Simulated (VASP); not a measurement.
Input:

```yaml
crystal:
  lattice:
    - [0.00000, 1.87297, 1.87297]
    - [1.87297, 0.00000, 1.87297]
    - [1.87297, 1.87297, 0.00000]
  atoms:
    - { symbol: Ru, position: [0.00000, 0.00000, 0.00000] }
```

These are LDA (Ceperley-Alder, Perdew-Zunger), VASP's LDA PAW potentials (set 64) (plane waves; VASP) values and carry that method's errors. Numerical set-up: 400 eV cut-off, 19×19×19 Γ-centred mesh, tetrahedra with Blöchl corrections, potentials Ru_pv.

Task: Estimate the energy per atom (σ→0), band gap (on the k-mesh) with the smallest direct gap where there is one.

Result: 
The band gap (on the k-mesh) is none (metal, semimetal or under 0.01 eV). The energy per atom (σ→0) is -10.574 eV/atom.

The structure comes from a computed database's Ru entry (Fm-3m); how it stands against other phases isn't given here. It was relaxed first.
